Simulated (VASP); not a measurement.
Computed with PBEsol GGA, VASP's PBE PAW potentials (set 64) (plane waves; VASP).

A VASP calculation is set up with these files.

File KPOINTS:
```
kpoints
0
G
  19 19 19
0 0 0
```

### POSCAR
```
Fe
1.0
 -1.3449570908   1.3449570908   1.3449570908
  1.3449570908  -1.3449570908   1.3449570908
  1.3449570908   1.3449570908  -1.3449570908
Fe
1
Cart
  0.0000000000   0.0000000000   0.0000000000
```

### INCAR
```
! general
SYSTEM   =  Fe
PREC     =  Accurate
ENCUT    =  500
LREAL    =  .False.
LASPH    =  .True.

! electronic loop
EDIFF    =  1E-6
NELM     =  100
ALGO     =  Normal
LMAXMIX  =  4

! smearing
ISMEAR   =  1
SIGMA    =  0.1

! functional
GGA      =  PS

! spin
ISPIN    =  2
MAGMOM   =  2.1

! ions
IBRION   =  2
NSW      =  40
ISIF     =  3
EDIFFG   =  -0.02
PSTRESS  =  450

! output
LWAVE    =  .False.
LCHARG   =  .False.
LORBIT   =  10
```

POTCAR, in this order: Fe (PBE.64 set). Program: vasp_std.

The resulting files:

OSZICAR:
```
       N       E                     dE             d eps       ncg     rms          rms(c)
DAV:   1     0.139101236847E+02    0.13910E+02   -0.40944E+03  8272   0.110E+03
DAV:   2    -0.970162634297E+01   -0.23612E+02   -0.22372E+02  8024   0.130E+02
DAV:   3    -0.998043016909E+01   -0.27880E+00   -0.27823E+00  8822   0.191E+01
DAV:   4    -0.998156457600E+01   -0.11344E-02   -0.11343E-02  8667   0.111E+00
DAV:   5    -0.998157389600E+01   -0.93200E-05   -0.93205E-05  8595   0.908E-02    0.144E+01
DAV:   6    -0.887533841505E+01    0.11062E+01   -0.10487E+01  8382   0.548E+01    0.407E+00
DAV:   7    -0.884463642161E+01    0.30702E-01   -0.28130E-01  8402   0.904E+00    0.286E+00
DAV:   8    -0.883338257896E+01    0.11254E-01   -0.50522E-03  9596   0.696E-01    0.150E+00
DAV:   9    -0.882455296173E+01    0.88296E-02   -0.47480E-03  9909   0.596E-01    0.304E-01
DAV:  10    -0.882455826542E+01   -0.53037E-05   -0.62993E-04  9570   0.281E-01    0.920E-02
DAV:  11    -0.882457206379E+01   -0.13798E-04   -0.89851E-05  8346   0.134E-01    0.247E-02
DAV:  12    -0.882457361748E+01   -0.15537E-05   -0.27585E-06  7724   0.224E-02    0.865E-03
DAV:  13    -0.882457437559E+01   -0.75812E-06   -0.86431E-07  4099   0.112E-02
   1 F= -.60912750E+01 E0= -.60912407E+01  d E =-.609127E+01  mag=     1.8960
       N       E                     dE             d eps       ncg     rms          rms(c)
DAV:   1    -0.945689315178E+01   -0.63232E+00   -0.28214E+01  8237   0.949E+01    0.124E+01
DAV:   2    -0.841847674955E+01    0.10384E+01   -0.58466E+00  8393   0.424E+01    0.622E+00
DAV:   3    -0.838760681157E+01    0.30870E-01   -0.44209E-02  8390   0.339E+00    0.357E+00
DAV:   4    -0.837547032060E+01    0.12136E-01   -0.39492E-03  8393   0.784E-01    0.623E-01
DAV:   5    -0.836566111288E+01    0.98092E-02   -0.12932E-02  8204   0.126E+00    0.106E-01
DAV:   6    -0.836583960298E+01   -0.17849E-03   -0.16644E-04  8224   0.152E-01    0.649E-02
DAV:   7    -0.836585716393E+01   -0.17561E-04   -0.23444E-05  8293   0.947E-02    0.290E-02
DAV:   8    -0.836585686231E+01    0.30162E-06   -0.82008E-07  5255   0.152E-02
   2 F= -.59829505E+01 E0= -.59829353E+01  d E =0.108324E+00  mag=     1.6456
       N       E                     dE             d eps       ncg     rms          rms(c)
DAV:   1    -0.935198833785E+01   -0.98613E+00   -0.16215E+01  8151   0.781E+01    0.764E+00
DAV:   2    -0.878575546045E+01    0.56623E+00   -0.48038E+00  8341   0.339E+01    0.522E+00
DAV:   3    -0.875528159946E+01    0.30474E-01   -0.13520E-01  8606   0.647E+00    0.270E+00
DAV:   4    -0.874832140726E+01    0.69602E-02   -0.29387E-03  8416   0.882E-01    0.781E-01
DAV:   5    -0.874254648486E+01    0.57749E-02   -0.86708E-03  8163   0.107E+00    0.932E-02
DAV:   6    -0.874253828677E+01    0.81981E-05   -0.19358E-04  8277   0.209E-01    0.497E-02
DAV:   7    -0.874253944730E+01   -0.11605E-05   -0.11038E-05  8167   0.546E-02    0.273E-02
DAV:   8    -0.874254422657E+01   -0.47793E-05   -0.38837E-06  8200   0.275E-02    0.379E-03
DAV:   9    -0.874254438100E+01   -0.15443E-06   -0.18254E-07  3983   0.656E-03
   3 F= -.61098919E+01 E0= -.61100322E+01  d E =-.186170E-01  mag=     1.8259
       N       E                     dE             d eps       ncg     rms          rms(c)
DAV:   1    -0.873859058859E+01    0.39536E-02   -0.40324E-03  8217   0.118E+00    0.125E-01
DAV:   2    -0.873844561813E+01    0.14497E-03   -0.11187E-03  8343   0.536E-01    0.800E-02
DAV:   3    -0.873843984112E+01    0.57770E-05   -0.22041E-05  8449   0.818E-02    0.427E-02
DAV:   4    -0.873843823221E+01    0.16089E-05   -0.57302E-07  4236   0.111E-02    0.872E-03
DAV:   5    -0.873843718084E+01    0.10514E-05   -0.19560E-06  6241   0.139E-02    0.137E-03
DAV:   6    -0.873843715694E+01    0.23900E-07   -0.37586E-08  3963   0.221E-03
   4 F= -.61099344E+01 E0= -.61100719E+01  d E =-.186594E-01  mag=     1.8234
```

### OUTCAR
```
------------------------ aborting loop because EDIFF is reached ----------------------------------------
  FORCE on cell =-STRESS in cart. coord.  units (eV):
  Direction    XX          YY          ZZ          XY          YZ          ZX
  --------------------------------------------------------------------------------------
  Total        2.6211540      2.6211540      2.6211540      0.0000000     -0.0000000     -0.0000000
  in kB      448.7418975    448.7418975    448.7418975      0.0000000     -0.0000000     -0.0000000
  external PRESSURE =      -1.2581025 kB  Pullay stress =     450.0000000 kB
  volume of cell :        9.36
      direct lattice vectors                 reciprocal lattice vectors
    -1.327543739  1.327543739  1.327543739     0.000000000  0.376635425  0.376635425
     1.327543739 -1.327543739  1.327543739     0.376635425  0.000000000  0.376635425
     1.327543739  1.327543739 -1.327543739     0.376635425  0.376635425  0.000000000
 POSITION                                       TOTAL-FORCE (eV/Angst)
 -----------------------------------------------------------------------------------
     -1.32754      1.32754      1.32754        -0.000000     -0.000000     -0.000000
 -----------------------------------------------------------------------------------
    total drift:                                0.000000      0.000000     -0.000000
  FREE ENERGIE OF THE ION-ELECTRON SYSTEM (eV)
  ---------------------------------------------------
  free  energy   TOTEN  =        -8.7384371569 eV

  energy  without entropy=       -8.7388497901  energy(sigma->0) =       -8.73857470
  enthalpy is  TOTEN    =        -6.1099343890 eV   P V=        2.6285027680

 total charge

# of ion       s       p       d       tot
------------------------------------------
    1        0.584   0.743   6.434   7.761

 magnetization (x)

# of ion       s       p       d       tot
------------------------------------------
    1       -0.010  -0.048   1.843   1.786

 reached required accuracy - stopping structural energy minimisation
```
(Selected blocks of OUTCAR.)

### CONTCAR
```
Fe
   1.00000000000000
    -1.3275437385025366    1.3275437385025368    1.3275437385025366
     1.3275437385025366   -1.3275437385025368    1.3275437385025366
     1.3275437385025366    1.3275437385025368   -1.3275437385025366
  Fe
     1
Direct
     1.0000000000000000    0.0000000000000000    0.0000000000000000
```

Energy and stress use the plane-wave basis of the starting cell.

The compound is Fe in the bcc structure. This run relaxes it, ferromagnetic, under an external pressure of 45 GPa. Real iron is hcp at this pressure, so the bcc cell here is a hypothetical one. Symmetry was kept, so distortions that lower it aren't found.
